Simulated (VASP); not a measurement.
All values below come from PBEsol GGA, VASP's PBE PAW potentials (set 64) (plane waves; VASP).

Input for VASP

KPOINTS:
```
K-points
0
Gamma
  7 7 7
```

INCAR:
```
# general
SYSTEM  = TlBr
PREC    = Accurate
ENCUT   = 500
LREAL   = .FALSE.
LASPH   = .TRUE.

# electronic loop
EDIFF   = 1E-6
NELM    = 100
ALGO    = Normal
LMAXMIX = 4

# smearing
ISMEAR  = 0
SIGMA   = 0.05

# functional
GGA     = PS

# ions
IBRION  = 2
NSW     = 40
ISIF    = 3
EDIFFG  = -0.02
PSTRESS = 100

# output
LWAVE   = .FALSE.
LCHARG  = .FALSE.
```

POSCAR:
```
TlBr
1
    3.6452661606     0.0000000000     0.0000000000
   -0.0000000000     3.6452661606     0.0000000000
   -0.0000000000     0.0000000000     3.6452661606
Tl Br
1 1
Direct
  0.0000000000   0.0000000000   0.0000000000
  0.5000000000   0.5000000000   0.5000000000
```

POTCAR, in this order: Tl_d Br (PBE.64 set). Program: vasp_std.

Q: What does the run give for the energy per atom (σ→0), without the pressure–volume term?

A: 
```yaml
energy per atom (σ→0): -2.870 eV/atom
```

OSZICAR:
```
...
DAV:   6    -0.575083968964E+01    0.11721E+00   -0.21647E-01   584   0.334E+00    0.355E+00
DAV:   7    -0.574085484958E+01    0.99848E-02   -0.84506E-02   626   0.181E+00    0.117E+00
DAV:   8    -0.574008084510E+01    0.77400E-03   -0.11229E-02   572   0.867E-01    0.110E-01
DAV:   9    -0.574002238871E+01    0.58456E-04   -0.55920E-04   638   0.211E-01    0.454E-02
DAV:  10    -0.574004136816E+01   -0.18979E-04   -0.10194E-04   596   0.711E-02    0.151E-02
DAV:  11    -0.574003628411E+01    0.50840E-05   -0.39357E-05   590   0.525E-02    0.611E-03
DAV:  12    -0.574003615122E+01    0.13289E-06   -0.25159E-06   518   0.134E-02
   1 F= -.27167647E+01 E0= -.27167647E+01  d E =-.271676E+01
```

The compound is TlBr in the CsCl type structure. It was relaxed first under an external pressure of 10 GPa. With PSTRESS set, F and E0 in the last line of OSZICAR include the pressure–volume term: they are the enthalpy of the cell, not its energy.
